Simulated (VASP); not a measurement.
VASP ran on this input.

### KPOINTS
```
Automatic mesh
0
Gamma
6 6 6
0 0 0
```

File POSCAR:
```
HgSe
1
    0.0000000000     3.1008000000     3.1008000000
    3.1008000000     0.0000000000     3.1008000000
    3.1008000000     3.1008000000     0.0000000000
Hg Se
1 1
Direct
  0.0000000000   0.0000000000   0.0000000000
  0.2500000000   0.2500000000   0.2500000000
```

**INCAR**
```
SYSTEM = HgSe
PREC = Accurate
ENCUT = 400
EDIFF = 1E-6
NELM = 100
ALGO = Normal
LREAL = .FALSE.
LASPH = .TRUE.
ISMEAR = 0
SIGMA = 0.05
GGA = PE
LMAXMIX = 6
LWAVE = .FALSE.
LCHARG = .FALSE.
ISIF = 2
ICHARG = 11
```

POTCAR, in this order: Hg Se (PBE.64 set). Program: vasp_std.

The resulting files:

File standard output:
```
 POSCAR found type information on POSCAR HgSe
 POSCAR found :  2 types and       2 ions
 Reading from existing POTCAR
 Reading from existing POTCAR
 LDA part: xc-table for (Slater+PW92), standard interpolation
 WARNING: stress and forces are not correct
 POSCAR, INCAR and KPOINTS ok, starting setup
 WAVECAR not read
 WARNING: CHGCAR is incomplete

 -----------------------------------------------------------------------------
|                                                                             |
|     EEEEEEE  RRRRRR   RRRRRR   OOOOOOO  RRRRRR      ###     ###     ###     |
|     E        R     R  R     R  O     O  R     R     ###     ###     ###     |
|     E        R     R  R     R  O     O  R     R     ###     ###     ###     |
|     EEEEE    RRRRRR   RRRRRR   O     O  RRRRRR       #       #       #      |
|     E        R   R    R   R    O     O  R   R                               |
|     E        R    R   R    R   O     O  R    R      ###     ###     ###     |
|     EEEEEEE  R     R  R     R  OOOOOOO  R     R     ###     ###     ###     |
|                                                                             |
|     ICHARG>10                                                               |
|                                                                             |
|       ---->  I REFUSE TO CONTINUE WITH THIS SICK JOB ... BYE!!! <----       |
|                                                                             |
 -----------------------------------------------------------------------------
```

Question: Read the log: what went wrong, and how is it fixed?

Answer: The cause: ICHARG = 11 asks for a fixed density, but there is no CHGCAR. VASP stops with an error: ERROR: charge density could not be read from file CHGCAR for ICHARG>10 ----> I REFUSE TO CONTINUE WITH THIS SICK JOB ... BYE!!! <---- To mend it, run self-consistently first and keep its CHGCAR, or remove ICHARG. The plain static run on this cell (PBE GGA, plane waves, VASP's PBE PAW potentials (set 64)) converges, and its OSZICAR ends with
```
   1 F= -.40724501E+01 E0= -.40722716E+01  d E =-.357089E-03
```

The compound is HgSe in the zinc blende structure. The cell was not relaxed at this level.
